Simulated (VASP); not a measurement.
Consider the following.

```xyz
2
Lattice="1.8360 -3.1800 0.0000 1.8360 3.1800 0.0000 0.0000 0.0000 5.8038" Properties=species:S:1:pos:R:3 pbc="T T T"
Tb     1.9560     1.1100     1.4509
Tb     1.8360    -1.0600     4.3529
```

Level of theory: PBE GGA, VASP's PBE PAW potentials (set 64) (plane waves; VASP 6.6.1). Run with 400 eV cut-off, 9×9×5 Γ-centred mesh, first-order Methfessel-Paxton smearing of 0.10 eV, potentials Tb_3.

The 4f electrons are frozen in the core of the lanthanide potential, so 4f levels, which can set the real gap, and their magnetism are missing.

Task: The ions are relaxed. What does this cell relax into?

Result: 
```xyz
2
Lattice="1.8360 -3.1800 0.0000 1.8360 3.1800 0.0000 0.0000 0.0000 5.8038" Properties=species:S:1:pos:R:3 pbc="T T T"
Tb     1.8963     1.0830     1.4509
Tb     1.8957    -1.0330     4.3529
```
Space group P6_3/mmc (194), at a tolerance of 0.03 Å.

Task: How much energy does the relaxation gain?

Result: The energy (σ→0) changes by -6.3 meV/atom, in 5 ionic steps.

```csv
step,E(σ→0) (eV),max force (eV/Å),pressure (GPa),volume (Å³)
1,-9.0875,0.179,-1.79,67.77
2,-9.0906,0.157,-1.79,67.77
3,-9.0973,0.085,-1.81,67.77
4,-9.0988,0.057,-1.81,67.77
5,-9.1001,0.005,-1.81,67.77
```

The compound is Tb in the hcp structure. In the starting cell atoms are displaced from their ideal sites. This run relaxes the ions in a fixed cell. Symmetry was kept, so distortions that lower it aren't found.
